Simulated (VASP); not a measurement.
# BaMnBiF (P4/nmm) in VASP: single point with PBE

Aim: the single point of BaMnBiF with PBE.

Everything below comes from runs of VASP 6.6.1. Logs are shortened: lines on timing, memory, paths and dates and some standing lists are left out, and cuts for length are marked.

## Step 1: The cell of the first run

It takes space group P4/nmm (No. 129, tetragonal). The conventional cell has a = 4.222 Å, b = 4.222 Å, c = 10.442 Å, α = 90.00°, β = 90.00°, γ = 90.00°. Within 3.7 Å of Ba (site symmetry 4mm) lie 4 F at 2.64 Å and 4 Bi at 3.60 Å. Within 3.5 Å of Mn (site symmetry -4m2) lie 4 Bi at 2.66 Å and 4 Mn at 2.99 Å. Bi (site symmetry 4mm) has 4 Mn at 2.66 Å and 4 Ba at 3.60 Å within 3.7 Å. Within 3.5 Å of F (site symmetry -4m2) lie 4 Ba at 2.64 Å and 4 F at 2.99 Å.

## Step 2: Single point, PBE

POSCAR

```
BaMnBiF
1.0
    4.2220342620      0.0000000000      0.0000000000
    0.0000000000      4.2220342620      0.0000000000
    0.0000000000      0.0000000000     10.4416759443
Ba Mn Bi F
2 2 2 2
Direct
    0.0000000000      0.5000000000      0.6520873074
    0.5000000000      0.0000000000      0.3479126926
    0.5000000000      0.5000000000      0.0000000000
    0.0000000000      0.0000000000      0.0000000000
    0.0000000000      0.5000000000      0.1549383749
    0.5000000000      0.0000000000      0.8450616251
    0.5000000000      0.5000000000      0.5000000000
    0.0000000000      0.0000000000      0.5000000000
```

INCAR.step1

```
  PREC = Accurate
  ENCUT = 520
  EDIFF = 1E-7
  ISMEAR = 0
  SIGMA = 0.05
  LREAL = False
  LASPH = True
  NELM = 60
  ALGO = Normal
  ISIF = 2
  LWAVE = False
  LCHARG = True
  LMAXMIX = 4
  GGA = PE
  NBANDS = 55
```

KPOINTS.step1

```
Automatic mesh
0
Gamma
  6 6 4
```

INCAR.step2

```
  PREC = Accurate
  ENCUT = 520
  EDIFF = 1E-7
  ISMEAR = -5
  SIGMA = 0.05
  LREAL = False
  LASPH = True
  NELM = 60
  ALGO = Normal
  ISIF = 2
  LWAVE = False
  LCHARG = False
  LMAXMIX = 4
  GGA = PE
  LORBIT = 11
  NEDOS = 2001
  ICHARG = 11
```

KPOINTS.step2

```
Automatic mesh
0
Gamma
  9 9 6
```

Potentials or basis: VASP PAW PBE potentials, release 64 (Ba_sv, Mn_pv, Bi_d, F).

Started as:

```sh
> cat potpaw_PBE.64/Ba_sv/POTCAR potpaw_PBE.64/Mn_pv/POTCAR potpaw_PBE.64/Bi_d/POTCAR potpaw_PBE.64/F/POTCAR > POTCAR
> cp INCAR.step1 INCAR
> cp KPOINTS.step1 KPOINTS
> mpirun -np 1 vasp_std > vasp.out
> cp INCAR.step2 INCAR
> cp KPOINTS.step2 KPOINTS
> mpirun -np 1 vasp_std > vasp.out
```

OUTCAR:

```text
PREC = Accurate
   ENCUT = 520
   EDIFF = 1E-7
   ISMEAR = -5
   LREAL = False
   LASPH = True
   NELM = 60
   ISIF = 2
   GGA = PE
   LORBIT = 11
   ICHARG = 11

 ion  position               nearest neighbor table
   1  0.000  0.500  0.652-   7 2.64   8 2.64   8 2.64   7 2.64   6 3.60   6 3.60   6 3.60   6 3.60
                             2 4.36   2 4.36   2 4.36   2 4.36
   2  0.500  0.000  0.348-   7 2.64   8 2.64   7 2.64   8 2.64   5 3.60   5 3.60   5 3.60   5 3.60
                             1 4.36   1 4.36   1 4.36   1 4.36
   3  0.500  0.500  0.000-   5 2.66   6 2.66   6 2.66   5 2.66   4 2.99   4 2.99   4 2.99   4 2.99

   4  0.000  0.000  0.000-   5 2.66   6 2.66   5 2.66   6 2.66   3 2.99   3 2.99   3 2.99   3 2.99

   5  0.000  0.500  0.155-   3 2.66   4 2.66   4 2.66   3 2.66   2 3.60   2 3.60   2 3.60   2 3.60

   6  0.500  0.000  0.845-   3 2.66   4 2.66   3 2.66   4 2.66   1 3.60   1 3.60   1 3.60   1 3.60

   7  0.500  0.500  0.500-   1 2.64   2 2.64   2 2.64   1 2.64
   8  0.000  0.000  0.500-   1 2.64   2 2.64   1 2.64   2 2.64

  LATTYP: Found a simple tetragonal cell.
 ALAT       =     4.2220342620
 C/A-ratio  =     2.4731386096

  Lattice vectors:

 A1 = (   4.2220342620,   0.0000000000,   0.0000000000)
 A2 = (   0.0000000000,   4.2220342620,   0.0000000000)
 A3 = (   0.0000000000,   0.0000000000,  10.4416759443)

Analysis of symmetry for initial positions (statically):
=====================================================================
 Subroutine PRICEL returns:
 Original cell was already a primitive cell.

 Routine SETGRP: Setting up the symmetry group for a
 simple tetragonal supercell.

 Subroutine GETGRP returns: Found 16 space group operations
 (whereof  8 operations were pure point group operations)
 out of a pool of 16 trial point group operations.

The static configuration has the point symmetry D_2d.
 The point group associated with its full space group is D_4h.

Analysis of symmetry for dynamics (positions and initial velocities):
=====================================================================
 Subroutine PRICEL returns:
 Original cell was already a primitive cell.

 Routine SETGRP: Setting up the symmetry group for a
 simple tetragonal supercell.

 Subroutine GETGRP returns: Found 16 space group operations
 (whereof  8 operations were pure point group operations)
 out of a pool of 16 trial point group operations.

[... 125 lines left out ...]
   PSTRESS=    0.0 pullay stress
   NELECT =      90.0000    total number of electrons
   NUPDOWN=      -1.0000    fix difference up-down
   EMIN   =  10.00;   EMAX   =-10.00  energy-range for DOS
   EFERMI =   0.00;   METHOD = LEGACY
   ISMEAR =    -5;   SIGMA  =   0.05  broadening in eV -4-tet -1-fermi 0-gaus
   EFERMI_NEDOS =   21; number of points for ismear=-14 and -15
   IALGO  =     38    algorithm
   IMIX   =      4    mixing-type and parameters
     AMIX     =   0.40;   BMIX     =  1.00
     AMIX_MAG =   1.60;   BMIX_MAG =  1.00
  volume/ion in A,a.u.               =      23.27       157.01
  Fermi-wavevector in a.u.,A,eV,Ry     =   1.284945  2.428193 22.464345  1.651083
  Thomas-Fermi vector in A             =   2.417108
   LORBIT       =     11    0 simple, 1 ext, 2 COOP (PROOUT), +10 PAW based schemes
   GGA     = PE    functional components
   LHFCALC =     F    Hartree Fock is set to
   AEXX    =    0.0000 exact exchange contribution
   IVDW    =     0    specifies the selected vdW correction
   LEPSILON=     F    determine dielectric tensor
   LRPA    =     F    only Hartree local field effects (RPA)
 non-spin polarized calculation
 Fermi weights with tetrahedron method with Bloechl corrections
  energy-cutoff  :      520.00
  volume of cell :      186.13
 maximum number of plane-waves:      5033
 NGX is ok and might be reduce to    32

 number of electron      89.9999953 magnetization

 Free energy of the ion-electron system (eV)
  ---------------------------------------------------
  ext. energy  EPLUGINS =         0.00000000
  ---------------------------------------------------
  free energy    TOTEN  =       -43.44503245 eV

  energy without entropy =      -43.44503245  energy(sigma->0) =      -43.44503245

 E-fermi :   5.3868     XC(G=0):  -9.9080

 val. band max:        5.3772074614   @ k =   0.3333   0.1111   0.0000
 cond. band min:       5.4292130087   @ k =   0.4444   0.3333   0.5000
 fundamental gap:      0.0520055473
 Fermi energy:         5.3867600900

 k-point     1 :       0.0000    0.0000    0.0000
  band No.  band energies     occupation
      1     -42.2239      2.00000
      2     -42.2239      2.00000
      3     -42.1687      2.00000
      4     -42.1687      2.00000
      5     -42.1077      2.00000
      6     -42.0959      2.00000
[... 1357 lines left out ...]
     53       8.9396      0.00000
     54       9.0590      0.00000

 [... further k-points ...]
[... 5 lines left out ...]
  --------------------------------------------------------------------------------------
  -------------------------------------------------------------------------------------
  Total        0.7472355      0.7472355      0.4692178      0.0000000      0.0000000     -0.0000000
  in kB        6.4321235      6.4321235      4.0389766      0.0000000      0.0000000     -0.0000000
  external PRESSURE =       5.6344078 kB  Pullay stress =       0.0000000 kB

 VOLUME and BASIS-vectors are now :
 -----------------------------------------------------------------------------
  energy-cutoff  :      520.00
  volume of cell :      186.13
      direct lattice vectors                 reciprocal lattice vectors
     4.222034262  0.000000000  0.000000000     0.236852649  0.000000000  0.000000000
     0.000000000  4.222034262  0.000000000     0.000000000  0.236852649  0.000000000
     0.000000000  0.000000000 10.441675944     0.000000000  0.000000000  0.095770067

 POSITION                                       TOTAL-FORCE (eV/Angst)
 -----------------------------------------------------------------------------------
      0.00000      2.11102      6.80888         0.000000      0.000000      0.134582
      2.11102      0.00000      3.63279         0.000000      0.000000     -0.134582
      2.11102      2.11102      0.00000         0.000000      0.000000      0.000000
      0.00000      0.00000      0.00000         0.000000     -0.000000      0.000000
      0.00000      2.11102      1.61782         0.000000     -0.000000     -0.046567
      2.11102      0.00000      8.82386         0.000000      0.000000      0.046567
      2.11102      2.11102      5.22084         0.000000     -0.000000      0.000000
      0.00000      0.00000      5.22084         0.000000      0.000000      0.000000
 -----------------------------------------------------------------------------------
    total drift:                               -0.000000     -0.000000      0.000000

  FREE ENERGIE OF THE ION-ELECTRON SYSTEM (eV)
  ---------------------------------------------------
  free  energy   TOTEN  =       -43.4450324536 eV

  energy  without entropy=      -43.4450324536  energy(sigma->0) =      -43.44503245

 total charge

# of ion       s       p       d       tot
------------------------------------------
    1        2.005   5.623   0.289   7.917
    2        2.005   5.623   0.289   7.917
    3        0.269   6.202   5.156  11.627
    4        0.269   6.202   5.156  11.627
    5        1.428   1.710   9.924  13.062
    6        1.428   1.710   9.924  13.062
    7        1.736   4.363   0.000   6.099
    8        1.736   4.363   0.000   6.099
--------------------------------------------------
tot         10.876  35.795  30.738  77.408
```

Run time: 7.2 min. Hardware: 1 thread of Intel Xeon 6975P-C (Granite Rapids), shared host; peak memory 0.63 GiB.

Results:

| Property | Result |
| --- | --- |
| Valence electrons inside the program's atomic spheres | Ba 7.92; Mn 11.63; Bi 13.06; F 6.10 |

Levels at points of the mesh, in eV from the Fermi level:
```csv
k point,band 41,band 42,band 43,band 44,band 45,band 46,band 47,band 48,band 49,band 50
"(0.00, 0.00, 0.00)",-1.25,-0.43,-0.30,-0.07,0.39,0.39,0.40,0.95,1.73,2.12
"(0.00, 0.00, 0.50)",-1.25,-0.38,-0.27,-0.20,0.39,0.39,0.40,0.95,1.47,2.41
```

Caveat: spin-orbit coupling is left out, which moves the levels of the heavy elements; the run has no spin polarisation. Spin polarisation is off, so any magnetic state and its effect on volume and gap are missing.
